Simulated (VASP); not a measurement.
Data:

```
Sn
1.0
    0.00000     3.32689     3.32689
    3.32689     0.00000     3.32689
    3.32689     3.32689     0.00000
Sn
2
Cartesian
  0.00000   0.00000   0.00000
  1.66344   1.66344   1.66344
```

All values below come from PBE GGA, VASP's PBE PAW potentials (set 64) (plane waves; VASP). Run with 520 eV cut-off, 6×6×6 Γ-centred mesh, Gaussian smearing of 0.050 eV, potentials Sn_d.

Unless said otherwise, spin-orbit coupling is left out, though it shifts the bands of the heavy elements here.

What does the run give for the energy per atom (σ→0), band gap (on the k-mesh) with the smallest direct gap where there is one?

| Item | Value |
|---|---|
| band gap (on the k-mesh) | none (metal, semimetal or under 0.01 eV) |
| energy per atom (σ→0) | -3.830 eV/atom |

The absolute energy has meaning only against runs of the same code, potentials and settings.

The compound is Sn in the diamond structure, grey tin, stable below 13 °C. It was relaxed first, which changed the volume by +8 %.
